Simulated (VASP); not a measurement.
Output of a VASP run:

File OSZICAR:
```
       N       E                     dE             d eps       ncg     rms          rms(c)
DAV:   1     0.486954987019E+03    0.48695E+03   -0.23664E+04   608   0.337E+03
DAV:   2     0.296168270078E+02   -0.45734E+03   -0.44736E+03   621   0.808E+02
DAV:   3    -0.235369654856E+02   -0.53154E+02   -0.52989E+02   512   0.192E+02
DAV:   4    -0.259854204396E+02   -0.24485E+01   -0.24461E+01   670   0.459E+01
DAV:   5    -0.260361373375E+02   -0.50717E-01   -0.50671E-01   550   0.627E+00    0.108E+01
DAV:   6    -0.233240826907E+02    0.27121E+01   -0.91966E+00   711   0.790E+01    0.437E+00
DAV:   7    -0.232999090878E+02    0.24174E-01   -0.81306E-01   576   0.672E+00    0.238E+00
DAV:   8    -0.232727044819E+02    0.27205E-01   -0.13920E-01   661   0.500E+00    0.451E-01
DAV:   9    -0.232709769676E+02    0.17275E-02   -0.20897E-02   752   0.448E+00    0.157E-01
DAV:  10    -0.232714918946E+02   -0.51493E-03   -0.36500E-03   610   0.532E-01    0.742E-02
DAV:  11    -0.232715347370E+02   -0.42842E-04   -0.28668E-04   576   0.219E-01    0.382E-02
DAV:  12    -0.232715387695E+02   -0.40325E-05   -0.13658E-05   675   0.341E-02    0.201E-02
DAV:  13    -0.232715408369E+02   -0.20674E-05   -0.10327E-05   624   0.819E-02    0.228E-03
DAV:  14    -0.232715408989E+02   -0.61947E-07   -0.45117E-07   328   0.163E-02
   1 F= -.23271541E+02 E0= -.23271541E+02  d E =-.420347E-15
```

**OUTCAR**
```
------------------------ aborting loop because EDIFF is reached ----------------------------------------
  FORCE on cell =-STRESS in cart. coord.  units (eV):
  Direction    XX          YY          ZZ          XY          YZ          ZX
  --------------------------------------------------------------------------------------
  Total        2.0394425      2.0394425      2.0394425      0.0000000      0.0000000     -0.0000000
  in kB       43.5991325     43.5991325     43.5991325      0.0000000      0.0000000     -0.0000000
  external PRESSURE =      43.5991325 kB  Pullay stress =       0.0000000 kB
  volume of cell :       74.95
      direct lattice vectors                 reciprocal lattice vectors
    -2.656000000  2.656000000  2.656000000     0.000000000  0.188253012  0.188253012
     2.656000000 -2.656000000  2.656000000     0.188253012  0.000000000  0.188253012
     2.656000000  2.656000000 -2.656000000     0.188253012  0.188253012  0.000000000
  FREE ENERGIE OF THE ION-ELECTRON SYSTEM (eV)
  ---------------------------------------------------
  free  energy   TOTEN  =       -23.2715408989 eV

  energy  without entropy=      -23.2715408989  energy(sigma->0) =      -23.27154090
```
(Selected blocks of OUTCAR.)

**POSCAR**
```
GeF4
1
   -2.6560000000     2.6560000000     2.6560000000
    2.6560000000    -2.6560000000     2.6560000000
    2.6560000000     2.6560000000    -2.6560000000
Ge F
1 4
Direct
  0.0000000000   0.0000000000   0.0000000000
  0.0000000000   0.6305800000   0.0000000000
  0.3694200000   0.3694200000   0.3694200000
  0.6305800000   0.0000000000   0.0000000000
  0.0000000000   0.0000000000   0.6305800000
```

Reconstruct the remaining input files.

This is not unique; one that fits is the input of the run itself, PBE GGA, plane waves, VASP's PBE PAW potentials (set 64).

INCAR:
```
! general
SYSTEM =GeF4
PREC   =Accurate
ENCUT  =550
LREAL  =F
LASPH  =T

! electronic loop
EDIFF  =1E-6
NELM   =100
ALGO   =Normal
LMAXMIX=4

! smearing
ISMEAR =0
SIGMA  =0.05

! functional
GGA    =PE

! ions
ISIF   =2

! output
LWAVE  =F
LCHARG =F
```

**KPOINTS**
```
Automatic mesh
0
Gamma
5 5 5
0 0 0
```

POTCAR, in this order: Ge_d F (PBE.64 set). Program: vasp_std.

The structure comes from a computed database's GeF4 entry (I-43m); how it stands against other phases isn't given here. The cell was not relaxed at this level. The run is one of a series of settings (ENCUT = 550 against the base run), some of them coarse on purpose.
